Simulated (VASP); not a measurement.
Calculation: PBE GGA with D3 dispersion (zero damping), VASP's PBE PAW potentials (set 64) (plane waves; VASP).

The input files of a VASP run:

### POSCAR
```
Yb
1
    0.0000000000     2.6490710216     2.6490710216
    2.6490710216     0.0000000000     2.6490710216
    2.6490710216     2.6490710216     0.0000000000
Yb
1
Direct
  0.0000000000   0.0000000000   0.0000000000
```

INCAR:
```
SYSTEM = Yb
PREC = Accurate; ENCUT = 520; LREAL = .FALSE.
LASPH = .TRUE.; ICHARG = 11
EDIFF = 1E-7; NELM = 100; ALGO = Normal
LMAXMIX = 6
ISMEAR = 0; SIGMA = 0.05
GGA = PE; IVDW = 11
LWAVE = .FALSE.; LCHARG = .FALSE.; LORBIT = 11
```

File KPOINTS:
```
k-points along high-symmetry lines
15
Line-mode
Reciprocal
  0.000000   0.000000   0.000000 ! GAMMA
  0.500000   0.000000   0.500000 ! X

  0.500000   0.000000   0.500000 ! X
  0.625000   0.250000   0.625000 ! U

  0.375000   0.375000   0.750000 ! K
  0.000000   0.000000   0.000000 ! GAMMA

  0.000000   0.000000   0.000000 ! GAMMA
  0.500000   0.500000   0.500000 ! L

  0.500000   0.500000   0.500000 ! L
  0.500000   0.250000   0.750000 ! W

  0.500000   0.250000   0.750000 ! W
  0.500000   0.000000   0.500000 ! X
```

POTCAR, in this order: Yb_2 (PBE.64 set). Program: vasp_std. Read from the step before: CHGCAR.

The run wrote:

**OUTCAR**
```
 ion  position               nearest neighbor table
   1  0.000  0.000  0.000-
  LATTYP: Found a face centered cubic cell.
 ALAT       =     5.2981420432
 Subroutine PRICEL returns:
 Original cell was already a primitive cell.
 Subroutine GETGRP returns: Found 48 space group operations
The static configuration has the point symmetry O_h .
The dynamic configuration has the point symmetry O_h .
 Subroutine INISYM returns: Found 48 space group operations
   k-points           NKPTS =     90   k-points in BZ     NKDIM =     90   number of bands    NBANDS=      8
   number of dos      NEDOS =    301   number of ions     NIONS =      1
   total plane-waves  NPLWV =  21952
   dimension x,y,z NGX =    28 NGY =   28 NGZ =   28
   dimension x,y,z NGXF=    56 NGYF=   56 NGZF=   56
   ions per type =               1
   PREC   = accura    normal or accurate (medium, high low for compatibility)
   ISTART =      0    job   : 0-new  1-cont  2-samecut
   ICHARG =     11    charge: 1-file 2-atom 10-const
   ISPIN  =      1    spin polarized calculation?
   LNONCOLLINEAR =      F non collinear calculations
   LSORBIT =      F    spin-orbit coupling
   INIWAV =      1    electr: 0-lowe 1-rand  2-diag
   ENCUT  =  520.0 eV  38.22 Ry    6.18 a.u.   6.97  6.97  6.97*2*pi/ulx,y,z
   NELM   =    100;   NELMIN=  2; NELMDL= -5     # of ELM steps
   EDIFF  = 0.1E-06   stopping-criterion for ELM
   LREAL  =      F    real-space projection
   NLSPLINE    = F    spline interpolate recip. space projectors
   LMAXMIX     =    6 max onsite mixed and CHGCAR
   VOSKOWN=      0    Vosko Wilk Nusair interpolation
   EDIFFG = 0.1E-05   stopping-criterion for IOM
   NSW    =      0    number of steps for IOM
   NBLOCK =      1;   KBLOCK =      1    inner block; outer block
   IBRION =     -1    ionic relax: 0-MD 1-quasi-New 2-CG
   NFREE  =      0    steps in history (QN), initial steepest desc. (CG)
   ISIF   =      2    stress and relaxation
   ISYM   =      2    0-nonsym 1-usesym 2-fastsym
   TEIN   =    0.0    initial temperature
   TEBEG  =    0.0;   TEEND  =   0.0 temperature during run
   SMASS  =  -3.00    Nose mass-parameter (am)
...
```

File OSZICAR:
```
       N       E                     dE             d eps       ncg     rms          rms(c)
DAV:   1     0.259184282434E+01    0.25918E+01   -0.44151E+03  1520   0.870E+02
DAV:   2    -0.178129746087E+01   -0.43731E+01   -0.42921E+01  1744   0.499E+01
DAV:   3    -0.180789268053E+01   -0.26595E-01   -0.26576E-01  2056   0.444E+00
DAV:   4    -0.180794524372E+01   -0.52563E-04   -0.52563E-04  1976   0.161E-01
DAV:   5    -0.180794530152E+01   -0.57802E-07   -0.57859E-07  2048   0.410E-03
DAV:   6    -0.180794530159E+01   -0.66279E-10   -0.31328E-10  1912   0.110E-04
   1 F= -.20732002E+01 E0= -.20723471E+01  d E =-.170629E-02
```

**OUTCAR**
```
 val. band max:        1.6922562184   @ k =   0.5000   0.3214   0.6786

 cond. band min:       1.7175343721   @ k =   0.5000   0.3393   0.6607



 k-point     1 :       0.0000    0.0000    0.0000
  band No.  band energies     occupation
      1     -21.2901      2.00000
      2     -21.2901      2.00000
      3     -21.2901      2.00000
      4      -3.3951      2.00000
      5       4.7992      0.00000
      6       4.7992      0.00000
      7       4.7992      0.00000
      8       6.9575      0.00000

 k-point     2 :       0.0357    0.0000    0.0357
  band No.  band energies     occupation
      1     -21.2944      2.00000
      2     -21.2916      2.00000
      3     -21.2916      2.00000
      4      -3.3559      2.00000
      5       4.7346      0.00000
      6       4.8187      0.00000
      7       4.8187      0.00000
      8       6.8771      0.00000

 k-point     3 :       0.0714    0.0000    0.0714
  band No.  band energies     occupation
      1     -21.3072      2.00000
      2     -21.2962      2.00000
      3     -21.2962      2.00000
      4      -3.2392      2.00000
      5       4.5551      0.00000
      6       4.8774      0.00000
      7       4.8774      0.00000
      8       6.6455      0.00000

 k-point     4 :       0.1071    0.0000    0.1071
  band No.  band energies     occupation
      1     -21.3275      2.00000
      2     -21.3035      2.00000
      3     -21.3035      2.00000
      4      -3.0473      2.00000
      5       4.2946      0.00000
      6       4.9759      0.00000
      7       4.9759      0.00000
      8       6.2901      0.00000

 k-point     5 :       0.1429    0.0000    0.1429
  band No.  band energies     occupation
      1     -21.3541      2.00000
      2     -21.3133      2.00000
      3     -21.3133      2.00000
      4      -2.7846      2.00000
      5       3.9893      0.00000
      6       5.1152      0.00000
      7       5.1152      0.00000
      8       5.8508      0.00000
...
```

The 4f electrons are frozen in the core of the lanthanide potential, so the 4f levels are missing from the bands. Divalent Yb has a full 4f shell, so no 4f magnetism is lost. The small gap between the printed band edges is taken only over the sampled points of the path and doesn't show a semiconductor: fcc Yb at ambient pressure is a metal. The density is held fixed in this step, so its total energy and stress have no physical meaning.

The solid is elemental Yb in the fcc structure. It was relaxed first, which changed the volume by -10 %.
